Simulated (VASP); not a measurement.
## Li2ZrN2 (space group P-3m1): computed properties

All values below come from r2SCAN meta-GGA, VASP's PBE PAW potentials (set 64) (plane waves; VASP).

```
Property                                                                                            Result
-----------------------------------------------  ---------------------------------------------------------
space group                                                                                    P-3m1 (164)
cell                                             a = b = 3.279 Å, c = 5.432 Å, α = β = 90.00°, γ = 120.00°
volume per atom                                                                             10.12 Å^3/atom
band gap (over mesh and band path)                                                                 2.11 eV
smallest direct gap (over mesh and band path)                                                      2.79 eV
band-edge character without spin-orbit coupling                                           indirect, Γ to L
band gap with spin-orbit coupling                                                                  2.09 eV
density                                                                                         4.37 g/cm³
```

```
CELL_PARAMETERS angstrom
      3.27905     0.00000     0.00000
     -1.63953     2.83974     0.00000
      0.00000     0.00000     5.43235
ATOMIC_POSITIONS crystal
  Li 0.66667 0.33333 0.38378
  Li 0.33333 0.66667 0.61622
  Zr 0.00000 0.00000 0.00000
  N  0.66667 0.33333 0.77674
  N  0.33333 0.66667 0.22326
```

The structure comes from a computed database's Li2ZrN2 entry (P-3m1); how it stands against other phases isn't given here. It was relaxed first. Symmetry was kept, so distortions that lower it aren't found.
